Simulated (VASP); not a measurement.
## AgO (space group F-43m): computed properties

Computed with PBEsol GGA, VASP's PBE PAW potentials (set 64) (plane waves; VASP).

- space group = F-43m (216)
- cell = a = b = c = 4.9449 Å, α = β = γ = 90.00°
- volume per atom = 15.11 Å^3/atom
- band gap (over mesh and band path) = none (metal, semimetal or under 0.01 eV)
- density = 6.80 g/cm³

AgO is taken in the cubic space group F-43m (No. 216), the zinc blende structure, Pearson symbol cF8. Lattice parameters: a = b = c = 4.9449 Å, α = β = γ = 90.00°. Ag on 4a sees 4 O at 2.141 Å (tetrahedral). O on 4d is surrounded by 4 Ag at 2.141 Å (tetrahedral). (Neighbours: up to the widest gap in distance over summed covalent radii, below 1.35, at either atom; cation-cation and far metal-metal contacts left out.)
(The calculation used a cell of 2 atoms; values per cell refer to that cell.)

The structure comes from a measured AgO entry (F-43m) of the Crystallography Open Database, whose conditions weren't checked. It was relaxed first, which changed the volume by +8 %. Symmetry was kept, so distortions that lower it aren't found. The electron count is odd and the run is not spin-polarised, which forces a metal. Ordinary AgO is a different phase: a monoclinic, diamagnetic semiconductor with distinct Ag(I) and Ag(III) sites, which this cell with a single Ag site can't describe.
